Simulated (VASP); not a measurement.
Level of theory: revPBE GGA, VASP's PBE PAW potentials (set 64) (plane waves; VASP).

A VASP calculation is set up with these files.

### POSCAR
```
ZrSe2
1.0
  1.9198313196  -3.3252456267   0.0000000000
  1.9198313196   3.3252456267   0.0000000000
  0.0000000000   0.0000000000   8.7742910195
Zr Se
1 2
direct
  0.0000000000   0.0000000000   0.0000000000
  0.3333330000   0.6666670000   0.1796378144
  0.6666670000   0.3333330000   0.8203621856
```

### KPOINTS
```
Automatic mesh
0
Gamma
8 8 3
0 0 0
```

### INCAR
```
# general
SYSTEM   =  ZrSe2
PREC     =  Accurate
ENCUT    =  520
LREAL    =  .FALSE.
LASPH    =  .TRUE.

# electronic loop
EDIFF    =  1E-7
NELM     =  100
ALGO     =  Normal
LMAXMIX  =  4

# smearing
ISMEAR   =  -5

# functional
GGA      =  RE

# ions
ISIF     =  2

# output
LWAVE    =  .FALSE.
LCHARG   =  .TRUE.
LORBIT   =  11
NEDOS    =  601

# other
LEFG     =  .TRUE.
```

POTCAR, in this order: Zr_sv Se (PBE.64 set). Program: vasp_std.

Output of the run:

File OSZICAR:
```
       N       E                     dE             d eps       ncg     rms          rms(c)
DAV:   1     0.186524465517E+03    0.18652E+03   -0.11003E+04   808   0.130E+03
DAV:   2    -0.779274634210E+01   -0.19432E+03   -0.19249E+03  1040   0.290E+02
DAV:   3    -0.198124062371E+02   -0.12020E+02   -0.11997E+02  1360   0.708E+01
DAV:   4    -0.205012118582E+02   -0.68881E+00   -0.68867E+00  1160   0.117E+01
DAV:   5    -0.205113177042E+02   -0.10106E-01   -0.10105E-01  1312   0.153E+00    0.126E+01
DAV:   6    -0.188021920440E+02    0.17091E+01   -0.81439E+00   928   0.148E+01    0.509E+00
DAV:   7    -0.187641855847E+02    0.38006E-01   -0.48326E-01  1128   0.425E+00    0.235E+00
DAV:   8    -0.187628140487E+02    0.13715E-02   -0.97208E-02  1112   0.201E+00    0.487E-01
DAV:   9    -0.187639125922E+02   -0.10985E-02   -0.84618E-03  1168   0.709E-01    0.238E-01
DAV:  10    -0.187636260813E+02    0.28651E-03   -0.18044E-03  1128   0.315E-01    0.824E-02
DAV:  11    -0.187634054888E+02    0.22059E-03   -0.29343E-04   936   0.118E-01    0.336E-02
DAV:  12    -0.187631544356E+02    0.25105E-03   -0.44828E-04  1080   0.126E-01    0.248E-02
DAV:  13    -0.187631126268E+02    0.41809E-04   -0.41840E-05  1160   0.412E-02    0.439E-03
DAV:  14    -0.187631097584E+02    0.28684E-05   -0.35823E-06  1216   0.122E-02    0.281E-03
DAV:  15    -0.187631096482E+02    0.11024E-06   -0.43410E-07  1160   0.412E-03    0.927E-04
DAV:  16    -0.187631097734E+02   -0.12523E-06   -0.44584E-08   720   0.132E-03    0.166E-04
DAV:  17    -0.187631097802E+02   -0.68317E-08   -0.48825E-09   568   0.573E-04
   1 F= -.18763110E+02 E0= -.18763110E+02  d E =0.000000E+00
```

**OUTCAR**
```
------------------------ aborting loop because EDIFF is reached ----------------------------------------
  FORCE on cell =-STRESS in cart. coord.  units (eV):
  Direction    XX          YY          ZZ          XY          YZ          ZX
  --------------------------------------------------------------------------------------
  Total       -0.0935338     -0.0935338      0.0763937     -0.0000000      0.0000000      0.0000000
  in kB       -1.3376743     -1.3376745      1.0925452     -0.0000000      0.0000000      0.0000000
  external PRESSURE =      -0.5276012 kB  Pullay stress =       0.0000000 kB
  volume of cell :      112.03
      direct lattice vectors                 reciprocal lattice vectors
     1.919831320 -3.325245627  0.000000000     0.260439547 -0.150364832  0.000000000
     1.919831320  3.325245627  0.000000000     0.260439547  0.150364832  0.000000000
     0.000000000  0.000000000  8.774291019     0.000000000  0.000000000  0.113969322
  FREE ENERGIE OF THE ION-ELECTRON SYSTEM (eV)
  ---------------------------------------------------
  free  energy   TOTEN  =       -18.7631097802 eV

  energy  without entropy=      -18.7631097802  energy(sigma->0) =      -18.76310978

 total charge

# of ion       s       p       d       tot
------------------------------------------
    1        2.164   6.006   1.412   9.582
    2        1.459   2.400   0.024   3.883
    3        1.459   2.400   0.024   3.883
--------------------------------------------------
tot          5.082  10.806   1.461  17.349

 Electric field gradients after diagonalization (V/A^2)
 (convention: |V_zz| > |V_xx| > |V_yy|)
----------------------------------------------------------------------
 ion       V_xx      V_yy      V_zz     asymmetry (V_yy - V_xx)/ V_zz
----------------------------------------------------------------------
   1      10.973    10.972   -21.945       0.000
   2       5.216     5.215   -10.431       0.000
   3       5.216     5.215   -10.431       0.000
```
(Selected blocks of OUTCAR.)

File OUTCAR:
```
 val. band max:        1.1589788212   @ k =   0.0000   0.0000   0.0000

 cond. band min:       1.7788333124   @ k =   0.5000   0.0000   0.3333


 Fermi energy:         1.2281529445

 k-point     1 :       0.0000    0.0000    0.0000
  band No.  band energies     occupation
      1     -48.3616      2.00000
      2     -26.3780      2.00000
      3     -26.2799      2.00000
      4     -26.2799      2.00000
      5     -11.5858      2.00000
      6     -10.7307      2.00000
      7      -2.7003      2.00000
      8      -1.2838      2.00000
      9      -1.2837      2.00000
     10       0.2552      2.00000
     11       1.1590      2.00000
     12       1.1590      2.00000
     13       2.3306      0.00000
     14       2.3306      0.00000
     15       2.9178      0.00000
     16       5.5059      0.00000

 k-point     2 :       0.1250    0.0000    0.0000
  band No.  band energies     occupation
      1     -48.3602      2.00000
      2     -26.3727      2.00000
      3     -26.3028      2.00000
      4     -26.2849      2.00000
      5     -11.4610      2.00000
      6     -10.7280      2.00000
      7      -2.5218      2.00000
      8      -1.6096      2.00000
      9      -1.2148      2.00000
     10       0.1478      2.00000
     11       0.5305      2.00000
     12       0.7274      2.00000
     13       2.3816      0.00000
     14       2.8108      0.00000
     15       3.2052      0.00000
     16       4.9971      0.00000

 k-point     3 :       0.2500    0.0000    0.0000
  band No.  band energies     occupation
      1     -48.3567      2.00000
      2     -26.3627      2.00000
      3     -26.3551      2.00000
      4     -26.2969      2.00000
      5     -11.1488      2.00000
      6     -10.7138      2.00000
      7      -2.2036      2.00000
      8      -1.9320      2.00000
      9      -1.1981      2.00000
     10      -1.1081      2.00000
     11       0.2482      2.00000
     12       0.5023      2.00000
     13       2.1246      0.00000
...
```

Without a dispersion term in the relaxation, distances and binding between the weakly bound layers, chains or molecules are unreliable, and so is what depends on them.

The compound is ZrSe2 in the 1T layered structure. It was relaxed first, which changed the volume by +48 %.
